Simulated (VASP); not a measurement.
Level of theory: PBE GGA, VASP's PBE PAW potentials (set 64) (plane waves; VASP).

The input files of a VASP run:

File KPOINTS:
```
Automatic mesh
0
Gamma
10 10 10
0 0 0
```

INCAR:
```
SYSTEM  =  LiH
PREC  =  Accurate; ENCUT  =  600; LREAL  =  .FALSE.
LASPH  =  .TRUE.
EDIFF  =  1E-7; NELM  =  100; ALGO  =  Normal
ISMEAR  =  0; SIGMA  =  0.05
GGA  =  PE
IBRION  =  2; NSW  =  30; ISIF  =  2
EDIFFG  =  -0.01
LWAVE  =  .FALSE.; LCHARG  =  .FALSE.
```

**POSCAR**
```
LiH
1.0
  0.0000000000   1.9791953626   1.9791953626
  1.9991872349  -0.0199918723   1.9991872349
  1.9991872349   1.9991872349  -0.0199918723
Li H
1 1
Cart
  0.0000000000   0.0000000000   0.0000000000
  1.9991872349   1.9791953626   1.9791953626
```

POTCAR, in this order: Li_sv H (PBE.64 set). Program: vasp_std.

What VASP printed:

**OSZICAR**
```
       N       E                     dE             d eps       ncg     rms          rms(c)
DAV:   1    -0.959479979415E+00   -0.95948E+00   -0.16680E+03  2082   0.673E+02
DAV:   2    -0.622708775820E+01   -0.52676E+01   -0.51824E+01  2850   0.700E+01
DAV:   3    -0.636826683299E+01   -0.14118E+00   -0.14118E+00  2460   0.103E+01
DAV:   4    -0.636988389018E+01   -0.16171E-02   -0.16171E-02  2808   0.109E+00
DAV:   5    -0.636989338297E+01   -0.94928E-05   -0.94928E-05  2502   0.649E-02    0.288E+00
DAV:   6    -0.618626536105E+01    0.18363E+00   -0.15476E-01  2412   0.181E+00    0.145E+00
DAV:   7    -0.612437048079E+01    0.61895E-01   -0.20605E-01  2724   0.233E+00    0.222E-01
DAV:   8    -0.612624036256E+01   -0.18699E-02   -0.55097E-03  2460   0.665E-01    0.443E-02
DAV:   9    -0.612617636290E+01    0.64000E-04   -0.22536E-04  3072   0.920E-02    0.975E-03
DAV:  10    -0.612617200268E+01    0.43602E-05   -0.60668E-06  2328   0.229E-02    0.276E-03
DAV:  11    -0.612617092377E+01    0.10789E-05   -0.46686E-07  3090   0.547E-03    0.692E-04
DAV:  12    -0.612616904791E+01    0.18759E-05   -0.14857E-08  1254   0.153E-03    0.904E-04
DAV:  13    -0.612616999833E+01   -0.95042E-06   -0.19762E-08  1068   0.993E-04    0.513E-05
DAV:  14    -0.612617006985E+01   -0.71515E-07   -0.13234E-09  1032   0.348E-04
   1 F= -.61261701E+01 E0= -.61261701E+01  d E =-.612617E+01
```

File OUTCAR:
```
------------------------ aborting loop because EDIFF is reached ----------------------------------------
  FORCE on cell =-STRESS in cart. coord.  units (eV):
  Direction    XX          YY          ZZ          XY          YZ          ZX
  --------------------------------------------------------------------------------------
  Total       -0.0007858      0.0021653      0.0021653     -0.0000000      0.0975735      0.0000000
  in kB       -0.0787930      0.2171067      0.2171067     -0.0000000      9.7835289      0.0000000
  external PRESSURE =       0.1184735 kB  Pullay stress =       0.0000000 kB
  volume of cell :       15.98
      direct lattice vectors                 reciprocal lattice vectors
     0.000000000  1.979195363  1.979195363    -0.250101637  0.252627916  0.252627916
     1.999187235 -0.019991872  1.999187235     0.250101637 -0.247625383  0.247625383
     1.999187235  1.999187235 -0.019991872     0.250101637  0.247625383 -0.247625383
  FREE ENERGIE OF THE ION-ELECTRON SYSTEM (eV)
  ---------------------------------------------------
  free  energy   TOTEN  =        -6.1261700698 eV

  energy  without entropy=       -6.1261700698  energy(sigma->0) =       -6.12617007

 reached required accuracy - stopping structural energy minimisation
```
(Selected blocks of OUTCAR.)

The compound is LiH in the rock salt structure. This cell was strained or had an atom moved on purpose.
